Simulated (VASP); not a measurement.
A convergence study with VASP on Re (space group no. 194 when undisturbed): a few settings are varied, all else stays as given below, so the limit is that of these other settings. One atom is moved off its site, so that forces are finite.

```
CELL_PARAMETERS angstrom
      1.37310    -2.37828     0.00000
      1.37310     2.37828     0.00000
      0.00000     0.00000     4.43770
ATOMIC_POSITIONS crystal
  Re 0.33333 0.66667 0.26127
  Re 0.66667 0.33333 0.75000
```

The numbers are results of PBE GGA, VASP's PBE PAW potentials (set 64) (plane waves; VASP), not measurements. The last row used: 300 eV cut-off, 22×22×12 Γ-centred mesh shifted by (0.5, 0.5, 0.5), Gaussian smearing of 0.10 eV, potentials Re.

```csv
setting,E (eV/atom),pressure (GPa),largest force (eV/Å),irreducible k-points
2×2×2 mesh,-12.5365,12.77,0.599,3
3×3×2 mesh,-12.5378,8.20,0.393,6
4×4×2 mesh,-12.3976,11.05,0.539,10
4×4×3 mesh,-12.3520,11.99,0.188,16
5×5×3 mesh,-12.3701,11.18,0.140,24
6×6×3 mesh,-12.3579,11.26,0.087,33
7×7×4 mesh,-12.3938,10.45,0.329,56
8×8×4 mesh,-12.4019,10.42,0.265,72
9×9×5 mesh,-12.3848,10.39,0.065,115
10×10×5 mesh,-12.3851,10.61,0.097,140
11×11×6 mesh,-12.3960,10.13,0.207,198
12×12×7 mesh,-12.3901,10.36,0.145,276
13×13×7 mesh,…,10.33,…,322
14×14×8 mesh,…,…,…,420
16×16×9 mesh,-12.3902,10.32,0.186,616
18×18×10 mesh,-12.3914,10.31,0.190,855
20×20×11 mesh,-12.3910,10.33,0.194,1160
22×22×12 mesh,-12.3912,10.31,0.181,1518
```

Question: Fill in the missing entries.

Answer: 
- 14×14×8 mesh, E (eV/atom): -12.3922
- 14×14×8 mesh, pressure (GPa): 10.24
- 14×14×8 mesh, largest force (eV/Å): 0.192
- 13×13×7 mesh, E (eV/atom): -12.3893
- 13×13×7 mesh, largest force (eV/Å): 0.161

Left out are rungs that failed or repeat a setting and relaxations that didn't move; long series are thinned to 24 rows.

The structure is a typed Re crystal (space group no. 194). The cell was not relaxed at this level, it is distorted from the ideal structure.
